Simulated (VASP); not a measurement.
Method: PBEsol GGA, VASP's PBE PAW potentials (set 64) (plane waves; VASP).

Input for VASP

File KPOINTS:
```
k-points along high-symmetry lines
15
Line-mode
Reciprocal
  0.000000   0.000000   0.000000 ! GAMMA
  0.500000   0.000000   0.500000 ! X

  0.500000   0.000000   0.500000 ! X
  0.625000   0.250000   0.625000 ! U

  0.375000   0.375000   0.750000 ! K
  0.000000   0.000000   0.000000 ! GAMMA

  0.000000   0.000000   0.000000 ! GAMMA
  0.500000   0.500000   0.500000 ! L

  0.500000   0.500000   0.500000 ! L
  0.500000   0.250000   0.750000 ! W

  0.500000   0.250000   0.750000 ! W
  0.500000   0.000000   0.500000 ! X
```

**POSCAR**
```
I
1
   -0.0000000000     2.5121398010     2.5121398010
    2.5121398010     0.0000000000     2.5121398010
    2.5121398010     2.5121398010     0.0000000000
I
1
Direct
  0.0000000000   1.0000000000   0.0000000000
```

### INCAR
```
GGA  =  PS   # PBEsol
ALGO  =  Normal
ISMEAR  =  0
LREAL  =  .FALSE.
SIGMA  =  0.05   # width (eV)
LASPH  =  .TRUE.   # aspherical one-centre terms
NELM  =  100
SYSTEM  =  I
LCHARG  =  .FALSE.
EDIFF  =  1E-7   # SCF stop (eV)
LWAVE  =  .FALSE.
ENCUT  =  400
LORBIT  =  11   # lm-projected
ICHARG  =  11   # fixed density
LMAXMIX  =  4
PREC  =  Accurate
```

POTCAR, in this order: I (PBE.64 set). Program: vasp_std. Read from the step before: CHGCAR.

What VASP printed:

File OUTCAR:
```
 ion  position               nearest neighbor table
   1  0.000  0.000  0.000-
  LATTYP: Found a face centered cubic cell.
 ALAT       =     5.0242796020
 Subroutine PRICEL returns:
 Original cell was already a primitive cell.
 Subroutine GETGRP returns: Found 48 space group operations
The static configuration has the point symmetry O_h .
The dynamic configuration has the point symmetry O_h .
 Subroutine INISYM returns: Found 48 space group operations
   k-points           NKPTS =     90   k-points in BZ     NKDIM =     90   number of bands    NBANDS=      7
   number of dos      NEDOS =    301   number of ions     NIONS =      1
   total plane-waves  NPLWV =  13824
   dimension x,y,z NGX =    24 NGY =   24 NGZ =   24
   dimension x,y,z NGXF=    48 NGYF=   48 NGZF=   48
   ions per type =               1
   PREC   = accura    normal or accurate (medium, high low for compatibility)
   ISTART =      0    job   : 0-new  1-cont  2-samecut
   ICHARG =     11    charge: 1-file 2-atom 10-const
   ISPIN  =      1    spin polarized calculation?
   LNONCOLLINEAR =      F non collinear calculations
   LSORBIT =      F    spin-orbit coupling
   INIWAV =      1    electr: 0-lowe 1-rand  2-diag
   ENCUT  =  400.0 eV  29.40 Ry    5.42 a.u.   5.79  5.79  5.79*2*pi/ulx,y,z
   NELM   =    100;   NELMIN=  2; NELMDL= -5     # of ELM steps
   EDIFF  = 0.1E-06   stopping-criterion for ELM
   LREAL  =      F    real-space projection
   NLSPLINE    = F    spline interpolate recip. space projectors
   LMAXMIX     =    4 max onsite mixed and CHGCAR
   VOSKOWN=      0    Vosko Wilk Nusair interpolation
   EDIFFG = 0.1E-05   stopping-criterion for IOM
   NSW    =      0    number of steps for IOM
   NBLOCK =      1;   KBLOCK =      1    inner block; outer block
   IBRION =     -1    ionic relax: 0-MD 1-quasi-New 2-CG
   NFREE  =      0    steps in history (QN), initial steepest desc. (CG)
   ISIF   =      2    stress and relaxation
   ISYM   =      2    0-nonsym 1-usesym 2-fastsym
   TEIN   =    0.0    initial temperature
   TEBEG  =    0.0;   TEEND  =   0.0 temperature during run
   SMASS  =  -3.00    Nose mass-parameter (am)
...
```

### OSZICAR
```
       N       E                     dE             d eps       ncg     rms          rms(c)
DAV:   1     0.181296661788E+02    0.18130E+02   -0.21737E+03  1274   0.559E+02
DAV:   2    -0.167813677545E+00   -0.18297E+02   -0.17338E+02  1743   0.867E+01
DAV:   3    -0.629551237261E+00   -0.46174E+00   -0.45436E+00  1708   0.163E+01
DAV:   4    -0.631145477141E+00   -0.15942E-02   -0.15940E-02  2184   0.113E+00
DAV:   5    -0.631148872173E+00   -0.33950E-05   -0.33946E-05  2009   0.310E-02
DAV:   6    -0.631148880505E+00   -0.83311E-08   -0.87649E-08  2184   0.128E-03
   1 F= -.63114888E+00 E0= -.63070145E+00  d E =-.894860E-03
```

### OUTCAR
```
 val. band max:        6.3154271635   @ k =   0.2857   0.2857   0.2857

 cond. band min:       6.3858604833   @ k =   0.0714   0.0714   0.0714



 k-point     1 :       0.0000    0.0000    0.0000
  band No.  band energies     occupation
      1      -8.4547      2.00000
      2       6.8879      0.00000
      3       6.8879      0.00000
      4       6.8879      0.00000
      5      13.2807      0.00000
      6      15.2529      0.00000
      7      15.2529      0.00000

 k-point     2 :       0.0357    0.0000    0.0357
  band No.  band energies     occupation
      1      -8.4329      2.00000
      2       6.7714      0.00000
      3       6.8391      0.00000
      4       6.8391      0.00000
      5      13.4165      0.00000
      6      15.0101      0.00000
      7      15.3352      0.00000

 k-point     3 :       0.0714    0.0000    0.0714
  band No.  band energies     occupation
      1      -8.3677      2.00000
      2       6.4502      0.00017
      3       6.6998      0.00000
      4       6.6998      0.00000
      5      13.7810      0.00000
      6      14.5099      0.00000
      7      15.5742      0.00000

 k-point     4 :       0.1071    0.0000    0.1071
  band No.  band energies     occupation
      1      -8.2602      2.00000
      2       5.9858      2.00000
      3       6.4885      0.00000
      4       6.4885      0.00000
      5      13.9624      0.00000
      6      14.2405      0.00000
      7      15.9494      0.00000

 k-point     5 :       0.1429    0.0000    0.1429
  band No.  band energies     occupation
      1      -8.1121      2.00000
      2       5.4363      2.00000
      3       6.2286      1.98804
      4       6.2286      1.98804
      5      13.4320      0.00000
      6      14.4641      0.00000
      7      16.4357      0.00000

 k-point     6 :       0.1786    0.0000    0.1786
  band No.  band energies     occupation
      1      -7.9263      2.00000
      2       4.8428      2.00000
...
```

The density is held fixed in this step, so its total energy and stress have no physical meaning. The crystal is a metal: the printed "val. band max" and "cond. band min" are only the nearest filled and empty levels at the sampled k-points, not the edges of a gap. The occupations, and the Fermi level behind them, come from the k-points of this path alone, which don't sample the zone evenly; the true Fermi level must be taken from a run on a uniform mesh. Unless said otherwise, spin-orbit coupling is left out, though it shifts the bands of the heavy elements here.

The structure was generated: I was put into the fcc type (Fm-3m), which need not be its known phase. It was relaxed first, which changed the volume by -10 %.
